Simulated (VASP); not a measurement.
Method: PBE GGA, VASP's PBE PAW potentials (set 64) (plane waves; VASP).

Input for VASP

INCAR:
```
SYSTEM = HgSe
PREC = Accurate; ENCUT = 300; LREAL = .False.
LASPH = .True.
EDIFF = 1E-6; NELM = 100; ALGO = Normal
LMAXMIX = 6
ISMEAR = -1; SIGMA = 0.02
GGA = PE
ISIF = 2
LWAVE = .False.; LCHARG = .False.
```

**KPOINTS**
```
Automatic mesh
0
gamma
8 8 8
0 0 0
```

File POSCAR:
```
HgSe
1
    0.0000000000     2.9312350000     2.9312350000
    2.9312350000     0.0000000000     2.9312350000
    2.9312350000     2.9312350000     0.0000000000
Hg Se
1 1
Direct
  0.0000000000   0.0000000000   0.0000000000
  0.2500000000   0.2500000000   0.2500000000
```

POTCAR, in this order: Hg Se (PBE.64 set). Program: vasp_std.

Unless said otherwise, spin-orbit coupling is left out, though it shifts the bands of the heavy elements here.

Problem. What does the run give for the energy per atom (σ→0), pressure, band gap (on the k-mesh)?

Solution. 
```json
{
  "energy per atom (σ→0)": "-1.837 eV/atom",
  "band gap (on the k-mesh)": "none (metal, semimetal or under 0.01 eV)",
  "pressure": "13.92 GPa"
}
```

File OSZICAR:
```
...
DAV:   6    -0.369216829833E+01    0.30497E+00   -0.60256E-01  1024   0.123E+01    0.818E+00
DAV:   7    -0.367557674444E+01    0.16592E-01   -0.17785E-01   799   0.363E+00    0.287E+00
DAV:   8    -0.367363269167E+01    0.19441E-02   -0.26166E-02   794   0.240E+00    0.286E-01
DAV:   9    -0.367341778717E+01    0.21490E-03   -0.26237E-03   849   0.802E-01    0.130E-01
DAV:  10    -0.367342371962E+01   -0.59324E-05   -0.17296E-04   809   0.194E-01    0.306E-02
DAV:  11    -0.367343707164E+01   -0.13352E-04   -0.35869E-05   784   0.645E-02    0.107E-02
DAV:  12    -0.367343636498E+01    0.70666E-06   -0.95035E-06   904   0.514E-02
   1 F= -.36734364E+01 E0= -.36733616E+01  d E =-.149492E-03
```

The structure is a typed HgSe crystal (F-43m). The cell was not relaxed at this level. Its lattice was scaled by 0.98 before the run, which makes its volume 5.9 % smaller than the unscaled crystal's and raises the pressure.
